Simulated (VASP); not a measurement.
## Os(0001), as cut: electronic structure

Wanted: what it costs to take an electron out of Os(0001), held as cut.

Main program and level: VASP 6.6.1; PBE; plane waves and PAW (Os).

## Step 1: The starting structure

The cell holds 7 atoms: 7 Os. Cell: a = 2.740 Å, b = 2.740 Å, c = 30.979 Å, α = 90.0°, β = 90.0°, γ = 60.0°. Vacuum lies along c.

## Step 2: Vacuum level and density of states

A static run writes the electrostatic potential without exchange and correlation (LVHAR), which is flat in the vacuum and gives the level to count from. The dipole correction cancels the field that unlike faces would set up across the vacuum.

INCAR reads:

```
SYSTEM = Os
PREC = Normal
ENCUT = 300
EDIFF = 1E-06
NELM = 120
ISMEAR = -1
SIGMA = 0.1
LREAL = .FALSE.
ALGO = Fast
GGA = PE
NBANDS = 46
LASPH = .TRUE.
LORBIT = 11
LWAVE = .FALSE.
LCHARG = .TRUE.
IDIPOL = 3
LDIPOL = .TRUE.
DIPOL = 0.5 0.5 0.5
LVHAR = .TRUE.
LVACPOTAV = .TRUE.
LELF = .TRUE.
NEDOS = 1500
```

POSCAR reads:

```
Os
1.0
    2.7400000000      0.0000000000      0.0000000000
    1.3700000000      2.3729096064      0.0000000000
    0.0000000000      0.0000000000     30.9793800000
Os
7
Direct
    0.0000000000      0.0000000000      0.2905158205
    0.6666666667      0.6666666667      0.3603438803
    0.0000000000      0.0000000000      0.4301719402
    0.6666666667      0.6666666667      0.5000000000
    0.0000000000      0.0000000000      0.5698280598
    0.6666666667      0.6666666667      0.6396561197
    0.0000000000      0.0000000000      0.7094841795
```

KPOINTS reads:

```
Automatic mesh
0
Gamma
18 18 1
0 0 0
```

The projector-augmented-wave data sets are Os (PBE family, release 64).

Command:

```sh
$ mpirun -np 2 vasp_std
```

The program printed:

```text
[banner, memory and clock lines left out]
running    2 mpi-ranks, on    1 nodes
 distrk:  each k-point on    2 cores,    1 groups
 distr:  one band on    1 cores,    2 groups

 POSCAR found type information on POSCAR Os
 POSCAR found :  1 types and       7 ions
 LDA part: xc-table for (Slater+PW92), standard interpolation
 POSCAR, INCAR and KPOINTS ok, starting setup
 FFT: planning ... GRIDC
 FFT: planning ... GRID_SOFT
 FFT: planning ... GRID
 WAVECAR not read
 entering main loop
       N       E                     dE             d eps       ncg     rms          rms(c)
DAV:   1     0.263309100126E+03    0.26331E+03   -0.18070E+04  3468   0.689E+02
DAV:   2    -0.607752261928E+02   -0.32408E+03   -0.29907E+03  4058   0.286E+02
DAV:   3    -0.809496113945E+02   -0.20174E+02   -0.19043E+02  4012   0.633E+01
DAV:   4    -0.813825620316E+02   -0.43295E+00   -0.42904E+00  3958   0.952E+00
DAV:   5    -0.813906272265E+02   -0.80652E-02   -0.80588E-02  4098   0.107E+00    0.440E+01
RMM:   6    -0.776532050204E+02    0.37374E+01   -0.40308E+00  3523   0.828E+00    0.180E+01
RMM:   7    -0.113358463633E+03   -0.35705E+02   -0.13570E+01  4840   0.112E+01    0.506E+01
RMM:   8    -0.765948395700E+02    0.36764E+02   -0.50363E+00  4265   0.767E+00    0.422E+00
RMM:   9    -0.763722004276E+02    0.22264E+00   -0.76724E-01  3981   0.330E+00    0.198E+00
RMM:  10    -0.763430415256E+02    0.29159E-01   -0.12008E-01  3776   0.160E+00    0.148E+00
RMM:  11    -0.763283202676E+02    0.14721E-01   -0.24527E-02  3911   0.646E-01    0.948E-01
RMM:  12    -0.763235809487E+02    0.47393E-02   -0.18836E-02  3748   0.612E-01    0.468E-01
RMM:  13    -0.763218592500E+02    0.17217E-02   -0.42189E-03  3832   0.276E-01    0.271E-01
RMM:  14    -0.763217762681E+02    0.82982E-04   -0.76375E-04  4062   0.120E-01    0.245E-01
RMM:  15    -0.763215701553E+02    0.20611E-03   -0.21511E-04  3913   0.567E-02    0.198E-01
RMM:  16    -0.763214220419E+02    0.14811E-03   -0.14185E-04  3838   0.410E-02    0.124E-01
RMM:  17    -0.763213992629E+02    0.22779E-04   -0.43211E-05  3945   0.221E-02    0.682E-02
RMM:  18    -0.763214098665E+02   -0.10604E-04   -0.21012E-05  3935   0.153E-02    0.306E-02
RMM:  19    -0.763214311876E+02   -0.21321E-04   -0.11897E-05  3866   0.108E-02    0.492E-03
RMM:  20    -0.763214418924E+02   -0.10705E-04   -0.24219E-06  2808   0.612E-03    0.433E-03
RMM:  21    -0.763214538787E+02   -0.11986E-04   -0.88395E-07  2445   0.465E-03    0.270E-03
RMM:  22    -0.763214658377E+02   -0.11959E-04   -0.15607E-06  2673   0.390E-03    0.446E-03
RMM:  23    -0.763214688349E+02   -0.29972E-05   -0.23368E-07  2342   0.225E-03    0.483E-03
RMM:  24    -0.763214711569E+02   -0.23221E-05   -0.31489E-07  2252   0.131E-03    0.880E-04
RMM:  25    -0.763214713073E+02   -0.15033E-06   -0.49193E-08  1422   0.777E-04
|                                                                             |
|           W    W    AA    RRRRR   N    N  II  N    N   GGGG   !!!           |
|           W    W   A  A   R    R  NN   N  II  NN   N  G    G  !!!           |
|           W    W  A    A  R    R  N N  N  II  N N  N  G       !!!           |
|           W WW W  AAAAAA  RRRRR   N  N N  II  N  N N  G  GGG   !            |
|           WW  WW  A    A  R   R   N   NN  II  N   NN  G    G                |
|           W    W  A    A  R    R  N    N  II  N    N   GGGG   !!!           |
|                                                                             |
|     Did not find any points to average over, which means that no vacuum     |
|     field-free region was found. Please increase the size of  your cell     |
|     in the dimension of the dipole correction to obtain accurate            |
|     workfunction values.                                                    |
|                                                                             |

   1 F= -.76321471E+02 E0= -.76230628E+02  d E =-.181686E+00
```

Wall time 39 s (2 MPI ranks of Intel Xeon 6975P-C (Granite Rapids), shared host); peak memory 0.33 GiB; 76 s of CPU time.

Lines that name or quote the potential files are left out of all logs, and their timing lines are given in words.

From OUTCAR (step 2):

```text
ion  position               nearest neighbor table
   1  0.000  0.000  0.291-   2 2.68   2 2.68   2 2.68
   2  0.667  0.667  0.360-   1 2.68   1 2.68   1 2.68   3 2.68   3 2.68   3 2.68
   3  0.000  0.000  0.430-   4 2.68   4 2.68   4 2.68   2 2.68   2 2.68   2 2.68
   4  0.667  0.667  0.500-   3 2.68   5 2.68   3 2.68   5 2.68   3 2.68   5 2.68
   5  0.000  0.000  0.570-   4 2.68   4 2.68   4 2.68   6 2.68   6 2.68   6 2.68
   6  0.667  0.667  0.640-   7 2.68   7 2.68   7 2.68   5 2.68   5 2.68   5 2.68
   7  0.000  0.000  0.709-   6 2.68   6 2.68   6 2.68

  LATTYP: Found a hexagonal cell.
 ALAT       =     2.7400000000
 C/A-ratio  =    11.3063430656

 Subroutine GETGRP returns: Found 12 space group operations
 (whereof 12 operations were pure point group operations)

The static configuration has the point symmetry D_3h.

 Found     37 irreducible k-points:

   k-points           NKPTS =     37   k-points in BZ     NKDIM =     37   number of bands    NBANDS=     46

   dimension x,y,z NGX =    12 NGY =   12 NGZ =  140
   dimension x,y,z NGXF=    24 NGYF=   24 NGZF=  280

   ENCUT  =  300.0 eV  22.05 Ry    4.70 a.u.   3.87  3.87 43.75*2*pi/ulx,y,z

   NELECT =      56.0000    total number of electrons

 k-points in reciprocal lattice and weights: Automatic mesh
   0.00000000  0.00000000  0.00000000       0.003
   0.05555556 -0.00000000  0.00000000       0.019
   0.11111111 -0.00000000  0.00000000       0.019
   0.16666667  0.00000000  0.00000000       0.019
   0.22222222  0.00000000  0.00000000       0.019
   0.27777778  0.00000000  0.00000000       0.019
   0.33333333  0.00000000  0.00000000       0.019
   0.38888889  0.00000000  0.00000000       0.019
   0.44444444  0.00000000  0.00000000       0.019
[...]
-0.38888889  0.27777778  0.00000000       0.037
  -0.33333333  0.33333333  0.00000000       0.006

 dipolmoment           0.000000      0.000000     -0.000000 electrons x Angstroem

 average (electrostatic) potential at core
       1 -50.5837       2 -51.0185       3 -50.8908       4 -50.9061       5 -50.8908
       6 -51.0185       7 -50.5837

 E-fermi :   1.8667

 k-point     1 :       0.0000    0.0000    0.0000
  band No.  band energies     occupation
    ...
     28       0.6194      1.99999
     29       0.6194      1.99999
     30       1.2995      1.99314
     31       1.2995      1.99314
     32       1.7728      1.43786
     33       2.0821      0.20793
     34       2.0821      0.20792
     35       2.1476      0.11367
     36       2.8050      0.00017
     37       2.8050      0.00017
    ...

 k-point     2 :       0.0556   -0.0000    0.0000
  band No.  band energies     occupation
    ...
     29       0.5664      2.00000
     30       1.1896      1.99771
     31       1.2570      1.99551
     32       1.5671      1.90482
     33       1.6298      1.82880
     34       2.0456      0.28639
     35       2.1414      0.12052
     36       2.7830      0.00021
     37       2.8984      0.00007
     38       3.3031      0.00000
    ...

 k-point     3 :       0.1111   -0.0000    0.0000
  band No.  band energies     occupation
    ...
     30       0.7733      1.99996
     31       1.1280      1.99876
     32       1.1781      1.99796
     33       1.5048      1.94780
     34       1.9614      0.55893
     35       2.2459      0.04409
     36       2.7258      0.00037
     37       3.1323      0.00001
     38       3.3052      0.00000
     39       3.6172      0.00000
    ...

  Total       -3.1867773     -3.1867773     -1.9488123     -0.0000000     -0.0000000     -0.0000000
  in kB      -25.3488239    -25.3488239    -15.5015855     -0.0000000     -0.0000000     -0.0000000
  external PRESSURE =     -22.0664111 kB  Pullay stress =       0.0000000 kB

  energy-cutoff  :      300.00
  volume of cell :      201.42
      direct lattice vectors                 reciprocal lattice vectors
     2.740000000  0.000000000  0.000000000     0.364963504 -0.210711777  0.000000000
     1.370000000  2.372909606  0.000000000     0.000000000  0.421423554  0.000000000
     0.000000000  0.000000000 30.979380000     0.000000000  0.000000000  0.032279536

 POSITION                                       TOTAL-FORCE (eV/Angst)
 -----------------------------------------------------------------------------------
      0.00000      0.00000      9.00000         0.000000      0.000000      0.758758
      2.74000      1.58194     11.16323        -0.000000      0.000000     -0.844118
      0.00000      0.00000     13.32646         0.000000     -0.000000     -0.292755
      2.74000      1.58194     15.48969        -0.000000     -0.000000      0.000000
      0.00000      0.00000     17.65292        -0.000000     -0.000000      0.292755
      2.74000      1.58194     19.81615        -0.000000     -0.000000      0.844118
      0.00000      0.00000     21.97938         0.000000      0.000000     -0.758758
 -----------------------------------------------------------------------------------
    total drift:                                0.000000      0.000000     -0.000000

  FREE ENERGIE OF THE ION-ELECTRON SYSTEM (eV)
  ---------------------------------------------------
  free  energy   TOTEN  =       -76.3214713073 eV

  energy  without entropy=      -76.1397849767  energy(sigma->0) =      -76.23062814

 vacuum level on the upper side and lower side of the slab         7.245         7.245

 total charge
# of ion       s       p       d       tot
------------------------------------------
    1        0.647   0.589   5.959   7.195
    2        0.657   0.771   6.058   7.487
    3        0.662   0.781   6.081   7.524
    4        0.662   0.782   6.077   7.521
    5        0.662   0.781   6.081   7.524
    6        0.657   0.771   6.058   7.487
    7        0.647   0.589   5.959   7.195
--------------------------------------------------
tot          4.594   5.064  42.274  51.932

[... 3 further parts left out ...]
```

Numbers from this step:

```yaml
electronic_cycles: 25
electrons: 56
free_energy_toten: -76.3215 eV
energy_at_zero_smearing: -76.2306 eV
fermi_energy: 1.867 eV
metallic: yes
dos_at_the_fermi_level: 5.511 states/eV/cell
dipole_moment: 0, 0, 0 e·Å
vacuum_levels: 7.245, 7.245 eV
work_functions_of_the_upper_and_lower_face: 5.378, 5.378 eV
```

The density of states has structure finer than the step of the table below, so its rows give means over 1 eV, whole bins alone (the curve runs from -11.7 to 7.89 eV). Peaks (eV: height): total -6.2: 7.02, -4.7: 9.11, -2.4: 12.1, 1.8: 10.00; Os s -7.4: 1.43, 5.8: 0.386, 7.5: 0.546; Os p -5.7: 0.627, -4.7: 0.943, -2.2: 1.19, 6.5: 0.674; Os d -4.7: 7.18, -2.4: 9.95, 1.8: 9.23.

Means over bins of 0.075 eV. Table of density of states by energy, zero at the Fermi level; means over each step; values in states/eV/cell:

| energy (eV) | total | Os s | Os p | Os d |
| --- | --- | --- | --- | --- |
| -11 | 0.0403 | 0.0333 | 8.4e-4 | 0 |
| -10 | 0.304 | 0.238 | 0.0177 | 0.00279 |
| -9 | 0.617 | 0.434 | 0.0651 | 0.0298 |
| -8 | 1.58 | 0.764 | 0.162 | 0.478 |
| -7 | 5.24 | 1.30 | 0.367 | 3.14 |
| -6 | 6.67 | 0.803 | 0.539 | 4.85 |
| -5 | 7.02 | 0.273 | 0.689 | 5.61 |
| -4 | 6.58 | 0.198 | 0.616 | 5.34 |
| -3 | 9.48 | 0.222 | 0.776 | 7.93 |
| -2 | 9.70 | 0.194 | 1.01 | 7.83 |
| -1 | 6.09 | 0.0952 | 0.607 | 4.87 |
| 0 | 5.56 | 0.0709 | 0.370 | 4.66 |
| 1 | 6.71 | 0.0801 | 0.259 | 5.99 |
| 2 | 8.94 | 0.114 | 0.255 | 8.23 |
| 3 | 2.79 | 0.133 | 0.305 | 2.13 |
| 4 | 2.10 | 0.158 | 0.424 | 1.26 |
| 5 | 2.26 | 0.225 | 0.506 | 0.992 |
| 6 | 2.62 | 0.327 | 0.514 | 0.772 |
| 7 | 2.42 | 0.274 | 0.440 | 0.518 |

The planar average of the electrostatic potential oscillates, so the rows of the table below give means over windows of 2.21 Å about each position, cut where the curve ends. Its maxima inside the range that stand out by 2 % of the span (Å: eV): 10.1: -2.68, 12.3: -2.96, 14.4: -2.94, 16.6: -2.94, 18.7: -2.96, 20.9: -2.68. Its minima: 9.0: -14.8, 11.2: -15.5, 13.3: -15.4, 15.5: -15.4, 17.7: -15.4, 19.8: -15.5, 22.0: -14.8.

Zero at the Fermi level. Table of planar average of the electrostatic potential by height; means over each step:

height (Å), planar average of the electrostatic potential (eV) and a bar from the least value:
```
     1.10        5.4 ##############################
     3.31        5.4 ##############################
     5.53        5.3 ##############################
     7.73       -0.6 ##################
     9.95       -9.3 #
    12.16       -9.6 
    14.37       -9.5 
    16.57       -9.5 
    18.79       -9.6 
    21.00       -9.3 #
    23.21       -1.0 #################
    25.41        5.3 ##############################
    27.62        5.4 ##############################
    29.84        5.4 ##############################
```

Density of states in the PAW spheres, an atom over height of the layer and energy from the Fermi level.

Ten even steps from '_' (0.10 states/eV) to '@' (2.08 states/eV), each cell a mean:
```
==--::::::--==
==::::::::::==
==::::::::::==
==::::::::::==
++::--::--::++
==--======--==
##++++++++++##
@@**********@@
##++**++**++##
==++******++==
==++++**++++==
::----------::
======--======
==++++==++++==
--==--==--==--
::==------==::
--++------++--
::++======++::
..==========..
..----------..
__::::--::::__
____......____
```
Columns: height of the layer (Å) from 9 to 22; rows upwards: energy from the Fermi level (eV) from -7.9 to 0.5.

Force by atom:

| atom | x (eV/Å) | y (eV/Å) | z (eV/Å) | size |
| --- | --- | --- | --- | --- |
| Os1 | 0.000 | 0.000 | 0.759 | 0.759 |
| Os2 | 0.000 | 0.000 | -0.844 | 0.844 |
| Os3 | 0.000 | 0.000 | -0.293 | 0.293 |
| Os4 | 0.000 | 0.000 | 0.000 | 0.000 |
| Os5 | 0.000 | 0.000 | 0.293 | 0.293 |
| Os6 | 0.000 | 0.000 | 0.844 | 0.844 |
| Os7 | 0.000 | 0.000 | -0.759 | 0.759 |

ELF in the ca plane at fractional y = 0.000, with atoms of Os within 0.2 Å of it. It is the smooth field of the valence electrons, not physical close to the nuclei.

Ten even steps from '0' (0.00) to '9' (0.45), each cell a mean:
```
77886300157877886200157876787200143210011000
77788522478877788522478877798522454322731000
66678777787766678777787766678777876531000000
55567889886655567899886555567789997531111000
66678778787666678778787666678778877532132000
77788644688777788644688777788644665421011000
67787300268877887300268876787300243321300000
77875100047877875100147877776100033211310000
```
Columns run along c (16.0 Å, from fractional 0.35 to 0.87 of the cell), rows up along a (2.7 Å). Atoms in or near the plane, at fractional coordinates: Os at (0.43, 0.00), Os at (0.57, 0.00), Os at (0.71, 0.00).

Valence density in the ca plane at fractional y = 0.000, with atoms of Os within 0.2 Å of it. It is the smooth field of the valence electrons, not physical close to the nuclei.

Ten even steps from '0' (0.0 e/Å³) to '9' (1.8 e/Å³), each cell a mean:
```
11123588642111123588642111123688630000000000
22222456532222222456532222222466420000000000
34322233322233322233322233322233210000000000
44321122212344321122212344321122110000000000
44321222222244321222212344321222210000000000
33222345422233222345422233222345310000000000
22222577642222223577632222223577620000000000
11123589742111123699742111123699731000000000
```
Columns run along c (16.0 Å, from fractional 0.35 to 0.87 of the cell), rows up along a (2.7 Å). Atoms in or near the plane, at fractional coordinates: Os at (0.43, 0.00), Os at (0.57, 0.00), Os at (0.71, 0.00).

Electrostatic potential energy in the ca plane at fractional y = 0.000, with atoms of Os within 0.2 Å of it. With pseudopotentials it is smooth inside the atoms' cores, unlike the true potential.

Values in eV, 5 rows by 16 columns, each cell a mean:
```
 -1  -6 -32 -13  -1  -1 -26 -24  -1  -1 -15 -31  -3   7   7   7
-12  -3 -12  -4 -10  -5  -9  -8  -6  -9  -4 -11   3   7   7   7
-16  -2  -3   0 -14  -7  -1  -1  -9 -13   0  -2   5   7   7   7
 -8  -3 -20  -7  -6  -3 -15 -14  -4  -6  -8 -19   1   7   7   7
  1  -7 -35 -16   1  -1 -29 -27   0   1 -18 -34  -4   7   7   7
```
Columns run along c (16.0 Å, from fractional 0.35 to 0.87 of the cell; values clipped at the 3rd and 97th percentile), rows up along a (2.7 Å). Atoms in or near the plane, at fractional coordinates: Os at (0.43, 0.00), Os at (0.57, 0.00), Os at (0.71, 0.00).

The map of layer states is cut here 0.5 eV above the Fermi level, so it leaves out the states above that.

The vacuum level lies 5.38 eV above the Fermi level at the upper face; both faces agree, as the slab has next to no dipole.

The program found no field-free point at its default tolerance, but its printed level agrees with the flat part of the planar average.

On this mesh the fine structure of the density of states is sampling noise, and high empty states may be cut by the number of bands.

## Step 3: Derived quantities

This step: slab, PBE; plane waves and PAW (VASP 6.6.1).

Derived from the runs above.

## Step 4: Outcome

```json
{
  "work function of the clean slab": "5.38 eV"
}
```

What this shows: The work function is 5.38 eV at both faces. Spin-orbit coupling is left out, which matters for the heavy elements here. No atom was relaxed. The cell in the plane was kept as given and was not relaxed here.

[Lines on the potential files, build, host, timing and source positions are cut from VASP's logs without a mark.]

[Logs are printed without paths, hosts, clocks, repeated set-up lines and the standing remarks that a program may print on its own settings, such as how far it seeks lower states.]

[Hosts, paths, dates, database ids (printed as entryN), source tags and the programs' standing remarks are cut or masked in the printed files.]

[Runs that stopped without an error message from VASP are left out.]

[In band tables of VASP the shares of atoms and orbitals are scaled to a sum of 1 inside the atoms' spheres.]
